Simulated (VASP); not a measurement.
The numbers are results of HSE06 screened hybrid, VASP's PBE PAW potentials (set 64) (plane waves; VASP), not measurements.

A VASP calculation is set up with these files.

File KPOINTS:
```
Automatic mesh
0
Gamma
1 1 1
0 0 0
```

INCAR:
```
# general
SYSTEM  =Ge63
PREC    =Normal
ENCUT   =400
LREAL   =Auto   # projection in real space or not
LASPH   =.TRUE.   # aspherical one-centre terms
ISYM    =0
NELECT  =254.0

# electronic loop
EDIFF   =1E-5
NELM    =50
NELMIN  =4
ALGO    =Normal
LMAXMIX =4   # l cut-off of mixed one-centre charges

# smearing
ISMEAR  =0
SIGMA   =0.05

# functional
GGA     =PE   # PBE
LHFCALC =.TRUE.
AEXX    =0.25
HFSCREEN=0.2
PRECFOCK=Fast

# ions
ISIF    =0

# output
LWAVE   =.FALSE.
LCHARG  =.FALSE.
```

**POSCAR**
```
Ge63
11.5673960
  0.9999999587   0.0000000000   0.0000000000
  0.0000000000   0.9999999587   0.0000000000
  0.0000000000   0.0000000000   0.9999999587
Ge
63
Cart
  0.5000559510   0.0003641307   0.0001921694
  0.6268367088   0.1255153621   0.1262574856
  0.7496741735   0.2500201414   0.9997441339
  0.8742712792   0.3731468649   0.1260047760
  0.7498635763   0.9990793645   0.2507019549
  0.8743266671   0.1259234197   0.3733113092
  0.0000398387   0.0000830390   0.0000913335
  0.1246912249   0.1248730958   0.1247360876
  0.2504608233   0.2504122961   0.0010853804
  0.3758121655   0.3756537530   0.1255077144
  0.5000453122   0.5000018941   0.9999438881
  0.6244337360   0.6244936941   0.1252302897
  0.7498307383   0.7498918340   0.0008961672
  0.8753921449   0.8754959193   0.1247663743
  0.2503963824   0.0014562788   0.2505523215
  0.3757916375   0.1256942739   0.3759054502
  0.4996746544   0.2519975826   0.2520712290
  0.6188245939   0.3812393919   0.3811222690
  0.7479844840   0.5005162633   0.2519614567
  0.8746334498   0.6244209974   0.3756509433
  0.5000618500   0.0000198900   0.5000591589
  0.6243574189   0.1255822510   0.6243053704
  0.7480627328   0.2521565639   0.5003789996
  0.8748333511   0.3754284719   0.6245965275
  0.7495959957   0.0011703895   0.7497182720
  0.8753186833   0.1246858442   0.8755765260
  0.9999900903   0.4999553937   0.0001775917
  0.1255032095   0.6269596439   0.1259396250
  0.2501028730   0.7501177898   0.9996419627
  0.3731361529   0.8748678823   0.1259150337
  0.0010155775   0.2504249075   0.2505157470
  0.1255346179   0.3756824277   0.3757834887
  0.2518898988   0.4995896550   0.2518663827
  0.3808480484   0.6191214408   0.3808399587
  0.5003526332   0.7481859328   0.2517965655
  0.6243749305   0.8745018369   0.3757371178
  0.9999981385   0.0002440458   0.5000362184
  0.1258505530   0.1256316716   0.6268879500
  0.2519801159   0.2520537506   0.4998221023
  0.3811330285   0.3812886848   0.6189785093
  0.6191306381   0.6189983197   0.6191528106
  0.7482122607   0.7481431056   0.4997389093
  0.8743202969   0.8746814911   0.6268899488
  0.2505126212   0.9992243973   0.7498414600
  0.3732374553   0.1258950324   0.8744324026
  0.5004155537   0.2520528887   0.7481036938
  0.6246414803   0.3753051640   0.8749162860
  0.7482208530   0.4994704747   0.7482801856
  0.8744463662   0.6269341340   0.8744208487
  0.9991187670   0.7499989281   0.2505555150
  0.1257115427   0.8747568386   0.3731891919
  0.9999894734   0.4999864819   0.5000800075
  0.1252186907   0.6245599232   0.6244521043
  0.2518419591   0.7482487663   0.5003746559
  0.3757191900   0.8746231146   0.6244735084
  0.9993541684   0.2501304914   0.7498934263
  0.1257993362   0.3731389304   0.8745060742
  0.2518695885   0.5005625729   0.7481957650
  0.3753065946   0.6246851307   0.8750084281
  0.4996463348   0.7480764559   0.7483333642
  0.6268699416   0.8745887366   0.8744696855
  0.0007624957   0.7499853040   0.7497205715
  0.1246236076   0.8755250285   0.8754030538
```

POTCAR, in this order: Ge (PBE.64 set). Program: vasp_gam. Read from the step before: WAVECAR.

Output of the run:

File OUTCAR:
```
 ion  position               nearest neighbor table
   1  0.500  0.000  0.000-   2 2.52  45 2.53  30 2.53  61 2.53
   2  0.627  0.126  0.126-   3 2.50   5 2.50   1 2.52  17 2.53
   3  0.750  0.250  1.000-   2 2.50   4 2.50  47 2.51  26 2.51
   4  0.874  0.373  0.126-   3 2.50  31 2.50  27 2.53  19 2.54
   5  0.750  0.999  0.251-   2 2.50   6 2.50  14 2.50  36 2.51
   6  0.874  0.126  0.373-   5 2.50  31 2.50  37 2.52  23 2.53
   7  0.000  0.000  0.000-  63 2.50  26 2.50  14 2.50   8 2.50
   8  0.125  0.125  0.125-   7 2.50  15 2.50   9 2.50  31 2.50
   9  0.250  0.250  0.001-  45 2.50  57 2.50   8 2.50  10 2.50
  10  0.376  0.376  0.126-  17 2.50  11 2.50  33 2.50   9 2.50
  11  0.500  0.500  1.000-  10 2.50  12 2.50  47 2.50  59 2.50
  12  0.624  0.624  0.125-  11 2.50  19 2.50  35 2.50  13 2.51
  13  0.750  0.750  0.001-  49 2.50  61 2.50  14 2.50  12 2.51
  14  0.875  0.875  0.125-   7 2.50  50 2.50  13 2.50   5 2.50
  15  0.250  0.001  0.251-  30 2.50  51 2.50   8 2.50  16 2.50
  16  0.376  0.126  0.376-  17 2.50  21 2.50  39 2.50  15 2.50
  17  0.500  0.252  0.252-  16 2.50  10 2.50  18 2.52   2 2.53
  18  0.619  0.381  0.381-  17 2.52  23 2.52  19 2.52
  19  0.748  0.501  0.252-  20 2.50  12 2.50  18 2.52   4 2.54
  20  0.875  0.624  0.376-  52 2.50  42 2.50  19 2.50  50 2.51
  21  0.500  0.000  0.500-  16 2.50  22 2.50  55 2.50  36 2.50
  22  0.624  0.126  0.624-  21 2.50  23 2.50  46 2.50  25 2.50
  23  0.748  0.252  0.500-  22 2.50  24 2.50  18 2.52   6 2.53
  24  0.875  0.375  0.625-  52 2.50  23 2.50  48 2.50  56 2.51
  25  0.750  0.001  0.750-  43 2.50  61 2.50  22 2.50  26 2.51
  26  0.875  0.125  0.876-   7 2.50  25 2.51   3 2.51  56 2.51
  27  1.000  0.500  0.000-  49 2.53  28 2.53  57 2.53   4 2.53
  28  0.126  0.627  0.126-  50 2.50  29 2.50  27 2.53  33 2.54
  29  0.250  0.750  1.000-  28 2.50  30 2.50  63 2.51  59 2.51
  30  0.373  0.875  0.126-  15 2.50  29 2.50   1 2.53  35 2.54
  31  0.001  0.250  0.251-   4 2.50   6 2.50   8 2.50  32 2.50
  32  0.126  0.376  0.376-  39 2.50  52 2.50  33 2.50  31 2.50
  33  0.252  0.500  0.252-  32 2.50  10 2.50  34 2.52  28 2.54
  34  0.381  0.619  0.381-  33 2.52  35 2.52  54 2.52
  35  0.500  0.748  0.252-  36 2.50  12 2.50  34 2.52  30 2.54
  36  0.624  0.875  0.376-  21 2.50  42 2.50  35 2.50   5 2.51
  37  1.000  0.000  0.500-  51 2.52   6 2.52  38 2.53  43 2.53
  38  0.126  0.126  0.627-  56 2.50  44 2.50  37 2.53  39 2.54
  39  0.252  0.252  0.500-  16 2.50  32 2.50  40 2.52  38 2.54
...
```

OSZICAR:
```
       N       E                     dE             d eps       ncg     rms          rms(c)
DAV:   1    -0.319721539320E+03   -0.31972E+03   -0.20557E+01   318   0.116E+01    0.672E+00
DAV:   2    -0.319910254305E+03   -0.18871E+00   -0.51788E-01   333   0.102E+00    0.441E+00
DAV:   3    -0.319878365613E+03    0.31889E-01   -0.45729E-02   357   0.303E-01    0.259E+00
DAV:   4    -0.319864756160E+03    0.13609E-01   -0.87516E-03   339   0.167E-01    0.149E+00
DAV:   5    -0.319864932493E+03   -0.17633E-03   -0.41689E-03   339   0.116E-01    0.871E-01
DAV:   6    -0.319873340703E+03   -0.84082E-02   -0.34064E-03   342   0.924E-02    0.553E-01
DAV:   7    -0.319885873436E+03   -0.12533E-01   -0.41457E-03   342   0.922E-02    0.402E-01
DAV:   8    -0.319890996937E+03   -0.51235E-02   -0.44127E-03   342   0.850E-02    0.276E-01
DAV:   9    -0.319890756260E+03    0.24068E-03   -0.27418E-03   351   0.604E-02    0.178E-01
DAV:  10    -0.319890493514E+03    0.26275E-03   -0.15981E-03   351   0.491E-02    0.114E-01
DAV:  11    -0.319890436533E+03    0.56981E-04   -0.94289E-04   351   0.403E-02    0.725E-02
DAV:  12    -0.319890447863E+03   -0.11331E-04   -0.39420E-04   351   0.249E-02    0.472E-02
DAV:  13    -0.319890450098E+03   -0.22348E-05   -0.10472E-04   324   0.118E-02    0.313E-02
DAV:  14    -0.319890448089E+03    0.20095E-05   -0.34926E-05   216   0.760E-03
   1 F= -.31989045E+03 E0= -.31988815E+03  d E =-.459485E-02
```

OUTCAR:
```
------------------------ aborting loop because EDIFF is reached ----------------------------------------
  volume of cell :     1547.77
      direct lattice vectors                 reciprocal lattice vectors
    11.567395522  0.000000000  0.000000000     0.086449884  0.000000000  0.000000000
     0.000000000 11.567395522  0.000000000     0.000000000  0.086449884  0.000000000
     0.000000000  0.000000000 11.567395522     0.000000000  0.000000000  0.086449884
 POSITION                                       TOTAL-FORCE (eV/Angst)
 -----------------------------------------------------------------------------------
      5.78435      0.00421      0.00222         0.000787     -0.010167     -0.001095
      7.25087      1.45189      1.46047        -0.030771     -0.040532      0.045723
      8.67178      2.89208     11.56444         0.019380     -0.011579      0.016669
     10.11304      4.31634      1.45755         0.050792      0.042593      0.047190
      8.67397     11.55675      2.89997         0.007949     -0.055003      0.018394
     10.11368      1.45661      4.31824         0.052650     -0.051807     -0.059994
      0.00046      0.00096      0.00106         0.000594      0.003663      0.002440
      1.44235      1.44446      1.44287         0.027717      0.028476      0.010103
      2.89718      2.89662      0.01256        -0.019976     -0.015139     -0.030392
      4.34717      4.34534      1.45180        -0.030091     -0.021035      0.004734
      5.78422      5.78372     11.56675        -0.001473      0.003469     -0.000876
      7.22307      7.22377      1.44859         0.026179      0.030403      0.009579
      8.67359      8.67430      0.01037         0.013328      0.015325     -0.025843
     10.12601     10.12721      1.44322        -0.027845     -0.028899      0.013358
      2.89643      0.01685      2.89824        -0.012631      0.042054      0.020431
      4.34693      1.45396      4.34825        -0.034110     -0.003483     -0.016243
      5.77993      2.91496      2.91581        -0.088083     -0.010112     -0.069376
      7.15819      4.40995      4.40859         0.116836     -0.105012     -0.178641
      8.65223      5.78967      2.91454         0.013695      0.092149     -0.074826
     10.11723      7.22292      4.34530        -0.005013      0.028608     -0.007285
      5.78441      0.00023      5.78438        -0.000725     -0.001648      0.000339
      7.22219      1.45266      7.22159         0.026433      0.004511      0.016714
      8.65314      2.91679      5.78808        -0.039594      0.040422      0.109679
     10.11954      4.34273      7.22496        -0.007033     -0.021954      0.014568
      8.67087      0.01354      8.67229         0.014125      0.052427     -0.021195
     10.12516      1.44229     10.12814        -0.028720      0.033784     -0.010800
     11.56728      5.78318      0.00205        -0.000949     -0.001648     -0.004985
      1.45175      7.25229      1.45679        -0.043320     -0.032724      0.050599
      2.89304      8.67691     11.56325        -0.009320      0.009923      0.016871
      4.31621     10.11994      1.45651         0.035374      0.036616      0.050987
      0.01175      2.89676      2.89781         0.050411     -0.010769      0.019345
      1.45211      4.34567      4.34684        -0.000730     -0.024194     -0.014070
      2.91371      5.77895      2.91344        -0.007327     -0.086602     -0.065513
      4.40542      7.16162      4.40533        -0.111019      0.120142     -0.182264
      5.78778      8.65456      2.91263         0.090770      0.007672     -0.067551
      7.22239     10.11571      4.34630         0.028430     -0.001143     -0.014046
     11.56737      0.00282      5.78412         0.002019     -0.005884      0.003138
      1.45576      1.45323      7.25146        -0.050361     -0.045384      0.066204
      2.91475      2.91561      5.78164         0.046818      0.043755     -0.101848
      4.40872      4.41052      7.15997        -0.112712     -0.105332      0.190360
      7.16173      7.16020      7.16199         0.110169      0.112028      0.193223
      8.65487      8.65407      5.78068        -0.049867     -0.047925     -0.102107
     10.11361     10.11779      7.25148         0.045669      0.040659      0.059565
      2.89778     11.55842      8.67371        -0.012223     -0.059093     -0.024124
      4.31739      1.45628     10.11491         0.037883     -0.047718     -0.056508
      5.78850      2.91560      8.65361         0.093307     -0.012085      0.075602
      7.22548      4.34130     10.12050         0.022779     -0.018053     -0.013680
      8.65497      5.77757      8.65565         0.010702     -0.091647      0.069220
     10.11507      7.25200     10.11477         0.042068     -0.035590     -0.056880
     11.55720      8.67553      2.89827        -0.053669      0.003206      0.023084
      1.45416     10.11866      4.31683        -0.047137      0.037695     -0.054052
     11.56727      5.78354      5.78462         0.000140      0.003014      0.000575
      1.44845      7.22453      7.22328         0.007751      0.028148      0.014456
      2.91316      8.65529      5.78803         0.046247     -0.046769      0.107853
      4.34609     10.11711      7.22353        -0.027625     -0.005685      0.015382
     11.55993      2.89336      8.67431        -0.060855     -0.007433     -0.017876
      1.45517      4.31625     10.11576        -0.051957      0.045520     -0.057621
      2.91348      5.79021      8.65468        -0.013670      0.095461      0.074094
      4.34132      7.22598     10.12157        -0.021971      0.026117     -0.015983
      5.77961      8.65330      8.65627        -0.093102      0.011218      0.069666
      7.25125     10.11671     10.11534        -0.037640      0.043452     -0.056727
      0.00882      8.67538      8.67231         0.059945      0.005820     -0.022624
      1.44157     10.12754     10.12613         0.030571     -0.026283     -0.005118
 -----------------------------------------------------------------------------------
    total drift:                                0.013532      0.006102      0.041647
  FREE ENERGIE OF THE ION-ELECTRON SYSTEM (eV)
  ---------------------------------------------------
  free  energy   TOTEN  =      -319.8904480887 eV

  energy  without entropy=     -319.8858532361  energy(sigma->0) =     -319.88815066

  exchange ACFDT corr.  =         0.00000000  see jH, gK, PRB 81, 115126
```
(Selected blocks of OUTCAR.)

The cell is charged, with a uniform compensating background. The supercell is sampled at Γ alone, which is coarse: total energies, pressure and levels can be off, energies of defects by several tenths of an eV.

The cell is a supercell with a defect, built from Ge (diamond): vac_Ge, charge -2. The cell's shape comes from a PBE relaxation. The run is not spin-polarised, so no state with unpaired spins was tried.
